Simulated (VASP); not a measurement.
Output of a VASP run:

File OSZICAR:
```
       N       E                     dE             d eps       ncg     rms          rms(c)
DAV:   1     0.125915186022E+03    0.12592E+03   -0.94940E+03  2016   0.140E+03
DAV:   2    -0.170098287546E+02   -0.14293E+03   -0.13508E+03  2356   0.366E+02
DAV:   3    -0.235617611302E+02   -0.65519E+01   -0.64337E+01  2756   0.752E+01
DAV:   4    -0.238302786321E+02   -0.26852E+00   -0.26838E+00  2772   0.139E+01
DAV:   5    -0.238352362202E+02   -0.49576E-02   -0.49570E-02  2704   0.171E+00    0.223E+01
DAV:   6    -0.204453888806E+02    0.33898E+01   -0.17568E+01  2480   0.338E+01    0.931E+00
DAV:   7    -0.203888782467E+02    0.56511E-01   -0.12160E+00  2624   0.864E+00    0.640E+00
DAV:   8    -0.203755787487E+02    0.13299E-01   -0.22330E-01  2388   0.426E+00    0.103E+00
DAV:   9    -0.203681636184E+02    0.74151E-02   -0.61710E-02  2596   0.161E+00    0.440E-01
DAV:  10    -0.203678496563E+02    0.31396E-03   -0.45653E-03  2348   0.755E-01    0.216E-01
DAV:  11    -0.203678350890E+02    0.14567E-04   -0.31691E-04  2348   0.206E-01    0.342E-02
DAV:  12    -0.203678314466E+02    0.36424E-05   -0.68471E-06  2744   0.272E-02    0.774E-03
DAV:  13    -0.203678315909E+02   -0.14431E-06   -0.45306E-07  1376   0.736E-03
   1 F= -.20367832E+02 E0= -.20367789E+02  d E =-.128243E-03
```

File OUTCAR:
```
------------------------ aborting loop because EDIFF is reached ----------------------------------------
  FORCE on cell =-STRESS in cart. coord.  units (eV):
  Direction    XX          YY          ZZ          XY          YZ          ZX
  --------------------------------------------------------------------------------------
  Total        0.4032795      0.4032795      0.4032795     -0.0000000      0.0000000      0.0000000
  in kB       26.9017379     26.9017379     26.9017379     -0.0000000      0.0000000      0.0000000
  external PRESSURE =      26.9017379 kB  Pullay stress =       0.0000000 kB
  volume of cell :       24.02
      direct lattice vectors                 reciprocal lattice vectors
     0.000000000  2.290000000  2.290000000    -0.218340611  0.218340611  0.218340611
     2.290000000  0.000000000  2.290000000     0.218340611 -0.218340611  0.218340611
     2.290000000  2.290000000  0.000000000     0.218340611  0.218340611 -0.218340611
  FREE ENERGIE OF THE ION-ELECTRON SYSTEM (eV)
  ---------------------------------------------------
  free  energy   TOTEN  =       -20.3678315909 eV

  energy  without entropy=      -20.3677033478  energy(sigma->0) =      -20.36778884
```
(Selected blocks of OUTCAR.)

File POSCAR:
```
ZrN
1
    0.0000000000     2.2900000000     2.2900000000
    2.2900000000     0.0000000000     2.2900000000
    2.2900000000     2.2900000000     0.0000000000
Zr N
1 1
Direct
  0.0000000000   0.0000000000   0.0000000000
  0.5000000000   0.5000000000   0.5000000000
```

Problem. Write an INCAR and KPOINTS that could have produced this output.

Solution. This is not unique; one that fits is the input of the run itself, PBE GGA, plane waves, VASP's PBE PAW potentials (set 64).

INCAR:
```
# general
SYSTEM =ZrN
PREC   =Accurate
ENCUT  =520
LREAL  =.FALSE.
LASPH  =.TRUE.   # aspherical one-centre terms

# electronic loop
EDIFF  =1E-6
NELM   =100   # most electronic steps
ALGO   =Normal
LMAXMIX=4

# smearing
ISMEAR =1   # Methfessel-Paxton
SIGMA  =0.1   # width (eV)

# functional
GGA    =PE   # PBE

# ions
ISIF   =2   # forces and stress, cell fixed

# output
LWAVE  =.FALSE.
LCHARG =.FALSE.
```

KPOINTS:
```
Automatic mesh
0
Monkhorst-Pack
 13 13 13
```

POTCAR, in this order: Zr_sv N (PBE.64 set). Program: vasp_std.

The compound is ZrN in the rock salt structure. The cell was not relaxed at this level. The run is one of a series of settings (KPOINTS 13×13×13 Monkhorst-Pack mesh against the base run), some of them coarse on purpose. The electron count is odd and the run is not spin-polarised, which forces a metal.
